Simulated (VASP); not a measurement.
# Whole or split: adsorption on zinc-blende GaP(110), part 3 of 3

Do small molecules bind whole or split on this face, and how strongly? Model: zinc-blende GaP(110), 2 x 1, eight layers.

VASP 6.6.1, plane waves and PAW; the level of theory is named at each step.

So far: Set-up; Relax the state, PBE; Potential of the state, PBE; Free molecule: H2O, PBE.

## (7) Other level, r2SCAN+rVV10

The geometry is held, and the energy is taken at another level.

Level: r2SCAN with rVV10; plane waves and PAW (Ga_d, P, O, H).

System, named by how it was started: H2O on zinc-blende GaP(110), 2 x 1, eight layers. The cell holds 35 atoms: 16 Ga, 16 P, 1 O and 2 H. Cell: a = 7.771 Å, b = 5.495 Å, c = 30.444 Å, α = 90.0°, β = 90.0°, γ = 90.0°. It derives from GaP. Vacuum lies along c.

The input, INCAR:

```
SYSTEM = Ga16P16H2O
PREC = Normal
ENCUT = 400
EDIFF = 1E-05
NELM = 120
ISMEAR = 0
SIGMA = 0.05
LREAL = Auto
ALGO = Normal
METAGGA = R2SCAN
LUSE_VDW = .TRUE.
IVDW_NL = 2
BPARAM = 11.95
CPARAM = 0.0093
LASPH = .TRUE.
NBANDS = 172
LORBIT = 11
LWAVE = .FALSE.
LCHARG = .FALSE.
NCORE = 4
IDIPOL = 3
LDIPOL = .TRUE.
DIPOL = 0.5 0.5 0.479
ISYM = 0
```

The input, POSCAR:

```
Ga16P16H2O
1.0
    7.7705491530      0.0000000000      0.0000000000
    0.0000000000      5.4946080000      0.0000000000
    0.0000000000      0.0000000000     30.4440926310
Ga P O H
16 16 1 2
Direct
    0.0011388448      0.0727245596      0.2490903379
    0.0018507723      0.0059385709      0.3622792514
    0.0053999257      0.0109000619      0.4879378591
    0.0089213920      0.0140607663      0.6147978146
    0.5010960050      0.0725439311      0.2491524033
    0.5018452116      0.0059961505      0.3624033306
    0.5050111409      0.0110430080      0.4881614796
    0.5072102591      0.0096698708      0.6169601542
    0.2512546386      0.5008461944      0.2955211288
    0.2533599431      0.5073188916      0.4234548946
    0.2579874709      0.5149757703      0.5493929254
    0.2583986964      0.5541711766      0.6677087598
    0.7512609353      0.5010793506      0.2957124499
    0.7533206151      0.5075381112      0.4237815905
    0.7559430452      0.5123679790      0.5499687823
    0.7555265974      0.5903761421      0.6639012065
    0.2511363575      0.2790343460      0.2282220142
    0.2518249282      0.2558275417      0.3604241291
    0.2552517745      0.2595954827      0.4869213572
    0.2588561247      0.2604411007      0.6121661433
    0.7511367510      0.2793205574      0.2284050146
    0.7518774252      0.2559700988      0.3606699048
    0.7552257927      0.2586450232      0.4872440037
    0.7580011401      0.2629580830      0.6143062696
    0.0013426247      0.7495852871      0.2988302473
    0.0034266762      0.7558805121      0.4251074422
    0.0063304260      0.7617670233      0.5511630941
    0.0117694379      0.7946062576      0.6821175264
    0.5012263073      0.7496625192      0.2989415120
    0.5033039125      0.7559741904      0.4252841317
    0.5076995612      0.7645783912      0.5517467029
    0.5041160828      0.7893409923      0.6844954809
    0.2135920580      0.3062026299      0.7227882737
    0.1309752142      0.3913477581      0.7415049561
    0.1537922521      0.1543962952      0.7131928735
```

The input, KPOINTS:

```
Automatic mesh
0
Monkhorst-Pack
2 2 1
0 0 0
```

PAW data sets: Ga_d, P, O and H (PBE family, release 64).

Launch:

```console
> mpirun -np 4 vasp_std
```

Output:

```text
[banner, memory and clock lines left out]
running    4 mpi-ranks, on    1 nodes
[...]
|                                                                             |
|               ----> ADVICE to this user running VASP <----                  |
|                                                                             |
|     You have switched on vdW-DFT.                                           |
|     This routine was written and supplied by Jiri Klimes. We recommend      |
|     that you carefully read and cite the following publications:            |
|       J. Klimes, D.R. Bowler, A. Michelides                                 |
|          J. Phys.: Cond Matt. 22 022201 (2010)                              |
|       J. Klimes, D.R. Bowler, A. Michelides                                 |
|          Phys. Rev. B. 83, 195131 (2011)                                    |
|     and references therein.                                                 |
|                                                                             |

[...]
DAV:  21    -0.345797396945E+03   -0.13504E-03   -0.39288E-05   648   0.231E-02    0.660E-03
Total rVV10 correction in eV:      9.2527394   330.1912339
DAV:  22    -0.345797447060E+03   -0.50115E-04   -0.74543E-06   512   0.167E-02    0.437E-03
Total rVV10 correction in eV:      9.2526542   330.1912567
DAV:  23    -0.345797526413E+03   -0.79353E-04   -0.15334E-05   560   0.207E-02    0.607E-03
Total rVV10 correction in eV:      9.2526264   330.1912476
DAV:  24    -0.345797558145E+03   -0.31732E-04   -0.54694E-06   504   0.119E-02    0.554E-03
Total rVV10 correction in eV:      9.2525966   330.1912577
DAV:  25    -0.345797591098E+03   -0.32954E-04   -0.68573E-06   544   0.104E-02    0.194E-03
Total rVV10 correction in eV:      9.2525751   330.1912568
DAV:  26    -0.345797603441E+03   -0.12342E-04   -0.29443E-06   472   0.913E-03    0.117E-03
Total rVV10 correction in eV:      9.2525584   330.1912530
DAV:  27    -0.345797616164E+03   -0.12723E-04   -0.27382E-06   448   0.819E-03    0.883E-04
Total rVV10 correction in eV:      9.2525559   330.1912478
DAV:  28    -0.345797619438E+03   -0.32740E-05   -0.14809E-06   464   0.615E-03
Total rVV10 correction in eV:      9.2525552   330.1912431
Total rVV10 correction in eV:      9.2525550   330.1912457
   1 F= -.34579762E+03 E0= -.34579762E+03  d E =-.172812E-13
```

It took 11 min on 4 MPI ranks of Intel Xeon Platinum 8488C (Sapphire Rapids), shared host; peak memory 1.6 GiB; 40 min of CPU time.

Parts of OUTCAR (step 7):

```text
  Total      -19.8350167    -11.6190680     -5.1455040     -0.9825440     -1.2321283     -0.4062966
  in kB      -24.4484703    -14.3215628     -6.3423038     -1.2110753     -1.5187107     -0.5007977
  external PRESSURE =     -15.0374457 kB  Pullay stress =       0.0000000 kB

 POSITION                                       TOTAL-FORCE (eV/Angst)
 -----------------------------------------------------------------------------------
      0.00885      0.39959      7.58333        -0.011679      0.044010      0.050702
      0.01438      0.03263     11.02926        -0.008201     -0.019496      0.002649
      0.04196      0.05989     14.85483         0.002344      0.010009     -0.007965
      0.06932      0.07726     18.71696        -0.028102      0.023551      0.061750
      3.89379      0.39860      7.58522        -0.011487      0.054620      0.046309
      3.89961      0.03295     11.03304        -0.009729     -0.019462      0.008418
      3.92421      0.06068     14.86163         0.014675      0.014346     -0.000299
      3.94130      0.05313     18.78279        -0.006623      0.028903      0.038219
      1.95239      2.75195      8.99687         0.029495      0.043932     -0.024081
      1.96875      2.78752     12.89170        -0.020480      0.000294      0.017799
      2.00470      2.82959     16.72577        -0.000018     -0.013376      0.025285
      2.00790      3.04495     20.32779        -0.042424     -0.068777      0.132977
      5.83771      2.75323      9.00270         0.013815      0.032479     -0.016332
      5.85371      2.78872     12.90165        -0.022293      0.003188      0.005964
[...]
-----------------------------------------------------------------------------------
    total drift:                               -0.194227      0.058059      0.153076

  FREE ENERGIE OF THE ION-ELECTRON SYSTEM (eV)
  ---------------------------------------------------
  free  energy   TOTEN  =      -345.7976194379 eV

  energy  without entropy=     -345.7976194379  energy(sigma->0) =     -345.79761944

[... 2 parts as in an earlier step ...]

[... 1 further part left out ...]
[key lines of the parts left out:]
E-fermi :  -0.3486
```

Numbers from this step:

| Item | Value |
| --- | --- |
| energy(sigma→0) of the program | -345.7976 eV |

## (8) The energy by hand

For “H2O, whole”, from the relaxed energies at PBE+D3(BJ): [-166.001 − (-150.928) − (1) × (-14.245)] = -0.83 eV.

## (9) All members

The other members went through these steps as far as the tables show, with one cutoff; 30 runs are not shown, of which 13 ended short or failed. The session took 66 core hours (wall time by ranks) on a shared machine.

Adsorption energy against the free molecule; static energies, no zero-point or thermal terms; gaps and levels are left out, since the shifted mesh misses the zone centre.

```
       state  from state  gas taken up (+) or given off (-)  energy, PBE+D3(BJ) (eV)
       clean                                                                        
  H2O, whole       clean                             +1 H2O                    -0.83
  H2O, split       clean                             +1 H2O                    -0.82
   HF, whole       clean                              +1 HF                    -0.28
   HF, split       clean                              +1 HF                    -1.23
  NH3, split       clean                             +1 NH3                    -0.45
CH3OH, split       clean                           +1 CH3OH                    -0.46
```

A blank entry does not apply, was not run or did not finish.

```
       state  nearest pair between the added atoms and the rest  its distance (Å)  residual force where the relaxation ended short (eV/Å)
       clean                                                                                                                             
  H2O, whole                                               O-Ga              2.19                                                        
  H2O, split                                                H-P              1.42                                                        
   HF, whole                                                H-P              2.31                                                        
   HF, split                                                H-P              1.42                                                        
  NH3, split                                                H-P              1.43                                                    0.08
CH3OH, split                                                H-P              1.43                                                    0.09
```

## (10) What came out

| Item | Value |
| --- | --- |
| H2O, whole | binding -0.83 eV |
| H2O, split | binding -0.82 eV |
| HF, whole | binding -0.28 eV |
| HF, split | binding -1.23 eV |
| NH3, split | binding -0.45 eV |
| CH3OH, split | binding -0.46 eV |

At PBE+D3(BJ), taking the lower tabled end of each molecule, HF binds most strongly (-1.23 eV) and, of those with both ends, H2O least (-0.83 eV). The split start ends lower for HF. For H2O both starts end within 0.05 eV of each other. The names give the start; a molecule may split or join in the relaxation. Begun but not finished, and so missing from tables and rankings: NH3, whole, CH3OH, whole, H2S, whole and H2S, split. Relaxations that ended short were kept, and marked by their residual force, under a picked 0.12 eV/Å. Energies that differ by a few hundredths of an eV are ties at this force threshold. One start was relaxed for each state, in a small cell at high coverage; entropy of the gases, which favours steps that give off gas, is left out.

[Lines on the potential files, build, host, timing and source positions are cut from VASP's logs without a mark.]

[Logs are printed without paths, hosts, clocks, repeated set-up lines and the standing remarks that a program may print on its own settings, such as how far it seeks lower states.]

[Hosts, paths, dates, database ids (printed as entryN), source tags and the programs' standing remarks are cut or masked in the printed files.]

[In band tables of VASP the shares of atoms and orbitals are scaled to a sum of 1 inside the atoms' spheres.]
